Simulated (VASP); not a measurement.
These are r2SCAN meta-GGA, VASP's PBE PAW potentials (set 64) (plane waves; VASP) values and carry that method's errors. Each cell was relaxed at this level, without spin-orbit coupling.

Which of these comes out without a gap?
(A) Re, P6_3/mmc (194)
(B) KBr, Fm-3m (225)
(C) ZrS2, P-3m1 (164)
(D) CaCl2, Pnnm (58)

A, Re, P6_3/mmc (194). The others have gaps of 1.34 eV (ZrS2, P-3m1 (164)), 6.02 eV (CaCl2, Pnnm (58)), 5.07 eV (KBr, Fm-3m (225)).
